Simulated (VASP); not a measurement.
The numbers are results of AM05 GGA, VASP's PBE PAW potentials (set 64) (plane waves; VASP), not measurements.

VASP input:

File KPOINTS:
```
Automatic mesh
0
Gamma
7 7 5
0 0 0
```

**POSCAR**
```
SnO
1
    3.8116649796     0.0000000000     0.0000000000
    0.0000000000     3.8116649796     0.0000000000
    0.0000000000     0.0000000000     4.8426691550
Sn O
2 2
Direct
  0.5000000000   1.0000000000   0.7615127295
  0.0000000000   0.5000000000   0.2384872705
  0.5000000000   0.5000000000   0.0000000000
  0.0000000000   0.0000000000   0.0000000000
```

INCAR:
```
# general
SYSTEM =SnO
PREC   =Accurate
ENCUT  =520
LREAL  =.False.
LASPH  =.True.

# electronic loop
EDIFF  =1E-7
NELM   =100
ALGO   =Normal
LMAXMIX=4

# smearing
ISMEAR =-5

# functional
GGA    =AM

# ions
ISIF   =2

# output
LWAVE  =.False.
LCHARG =.True.
LORBIT =11
NEDOS  =601

# other
LEFG   =.True.
```

POTCAR, in this order: Sn_d O (PBE.64 set). Program: vasp_std.

What VASP printed:

### OSZICAR
```
       N       E                     dE             d eps       ncg     rms          rms(c)
DAV:   1     0.400475575266E+03    0.40048E+03   -0.20542E+04  1456   0.253E+03
DAV:   2     0.295727853374E+02   -0.37090E+03   -0.36549E+03  1568   0.577E+02
DAV:   3    -0.243584647702E+02   -0.53931E+02   -0.53608E+02  1728   0.193E+02
DAV:   4    -0.264111407873E+02   -0.20527E+01   -0.20510E+01  1640   0.425E+01
DAV:   5    -0.264697383343E+02   -0.58598E-01   -0.58589E-01  1896   0.724E+00    0.107E+01
DAV:   6    -0.233044819095E+02    0.31653E+01   -0.21543E+01  2440   0.504E+01    0.457E+00
DAV:   7    -0.232925168910E+02    0.11965E-01   -0.20065E+00  1648   0.917E+00    0.252E+00
DAV:   8    -0.232924527770E+02    0.64114E-04   -0.59462E-01  2112   0.556E+00    0.108E+00
DAV:   9    -0.232669488238E+02    0.25504E-01   -0.18704E-01  2248   0.417E+00    0.242E-01
DAV:  10    -0.232694981705E+02   -0.25493E-02   -0.20266E-02  2040   0.131E+00    0.207E-01
DAV:  11    -0.232685128790E+02    0.98529E-03   -0.65851E-03  2288   0.780E-01    0.313E-02
DAV:  12    -0.232686033838E+02   -0.90505E-04   -0.72028E-04  1520   0.171E-01    0.455E-02
DAV:  13    -0.232685889567E+02    0.14427E-04   -0.14784E-04  2344   0.120E-01    0.683E-03
DAV:  14    -0.232685899689E+02   -0.10122E-05   -0.92635E-06  1784   0.277E-02    0.510E-03
DAV:  15    -0.232685905006E+02   -0.53177E-06   -0.10189E-06  2016   0.983E-03    0.203E-03
DAV:  16    -0.232685905826E+02   -0.81942E-07   -0.10680E-07  1120   0.386E-03
   1 F= -.23268591E+02 E0= -.23268591E+02  d E =0.000000E+00
```

**OUTCAR**
```
------------------------ aborting loop because EDIFF is reached ----------------------------------------
  FORCE on cell =-STRESS in cart. coord.  units (eV):
  Direction    XX          YY          ZZ          XY          YZ          ZX
  --------------------------------------------------------------------------------------
  Total        0.0468546      0.0468546     -0.0173126      0.0000000      0.0000000      0.0000000
  in kB        1.0669620      1.0669620     -0.3942384      0.0000000      0.0000000      0.0000000
  external PRESSURE =       0.5798952 kB  Pullay stress =       0.0000000 kB
  volume of cell :       70.36
      direct lattice vectors                 reciprocal lattice vectors
     3.811664980  0.000000000  0.000000000     0.262352543  0.000000000  0.000000000
     0.000000000  3.811664980  0.000000000     0.000000000  0.262352543  0.000000000
     0.000000000  0.000000000  4.842669155     0.000000000  0.000000000  0.206497691
 POSITION                                       TOTAL-FORCE (eV/Angst)
 -----------------------------------------------------------------------------------
      1.90583      0.00000      3.68775        -0.000000      0.000000     -0.008594
      0.00000      1.90583      1.15491         0.000000      0.000000      0.008594
      1.90583      1.90583      0.00000        -0.000000     -0.000000      0.000000
      0.00000      0.00000      0.00000        -0.000000      0.000000      0.000000
 -----------------------------------------------------------------------------------
    total drift:                                0.000000      0.000000      0.000000
  FREE ENERGIE OF THE ION-ELECTRON SYSTEM (eV)
  ---------------------------------------------------
  free  energy   TOTEN  =       -23.2685905826 eV

  energy  without entropy=      -23.2685905826  energy(sigma->0) =      -23.26859058

 total charge

# of ion       s       p       d       tot
------------------------------------------
    1        1.254   0.797  10.079  12.131
    2        1.254   0.797  10.079  12.131
    3        1.573   3.421   0.000   4.995
    4        1.573   3.421   0.000   4.995
--------------------------------------------------
tot          5.656   8.436  20.159  34.251

 Electric field gradients after diagonalization (V/A^2)
 (convention: |V_zz| > |V_xx| > |V_yy|)
----------------------------------------------------------------------
 ion       V_xx      V_yy      V_zz     asymmetry (V_yy - V_xx)/ V_zz
----------------------------------------------------------------------
   1      81.362    81.362  -162.725       0.000
   2      81.362    81.362  -162.725       0.000
   3      -0.471    -0.471     0.942       0.000
   4      -0.471    -0.471     0.942       0.000
```
(Selected blocks of OUTCAR.)

**OUTCAR**
```
 val. band max:        7.0222765696   @ k =   0.0000   0.0000   0.0000

 cond. band min:       7.3253851460   @ k =   0.4286   0.4286   0.0000


 Fermi energy:         7.0441221661

 k-point     1 :       0.0000    0.0000    0.0000
  band No.  band energies     occupation
      1     -14.8955      2.00000
      2     -14.4726      2.00000
      3     -14.4726      2.00000
      4     -14.4691      2.00000
      5     -14.4276      2.00000
      6     -14.4200      2.00000
      7     -14.3713      2.00000
      8     -14.3675      2.00000
      9     -14.3447      2.00000
     10     -14.3447      2.00000
     11     -13.0588      2.00000
     12     -10.3631      2.00000
     13      -0.6503      2.00000
     14       0.3473      2.00000
     15       0.7529      2.00000
     16       0.7529      2.00000
     17       3.5664      2.00000
     18       3.8753      2.00000
     19       3.8753      2.00000
     20       7.0223      2.00000
     21       9.0969      0.00000
     22      11.3785      0.00000
     23      11.7020      0.00000
     24      11.7020      0.00000

 k-point     2 :       0.1429    0.0000    0.0000
  band No.  band energies     occupation
      1     -14.8845      2.00000
      2     -14.4731      2.00000
      3     -14.4686      2.00000
      4     -14.4676      2.00000
      5     -14.4293      2.00000
      6     -14.4269      2.00000
      7     -14.4125      2.00000
      8     -14.3755      2.00000
      9     -14.3492      2.00000
     10     -14.3453      2.00000
     11     -12.8830      2.00000
     12     -10.4679      2.00000
     13      -0.7351      2.00000
     14       0.3762      2.00000
     15       0.8648      2.00000
     16       0.8868      2.00000
     17       3.2674      2.00000
     18       3.6919      2.00000
     19       3.6995      2.00000
     20       6.9928      2.00000
     21       9.6749      0.00000
     22      10.3824      0.00000
     23      11.8298      0.00000
     24      11.8654      0.00000
...
```

Without a dispersion term in the relaxation, distances and binding between the weakly bound layers, chains or molecules are unreliable, and so is what depends on them. Unless said otherwise, spin-orbit coupling is left out, though it shifts the bands of the heavy elements here.

The compound is SnO in the litharge structure. It was relaxed first. The band edges printed are those on the 7 × 7 × 5 mesh, which misses the zone corner M (½, ½, 0), where the conduction band of SnO has its minimum. The gap between them is therefore too wide.
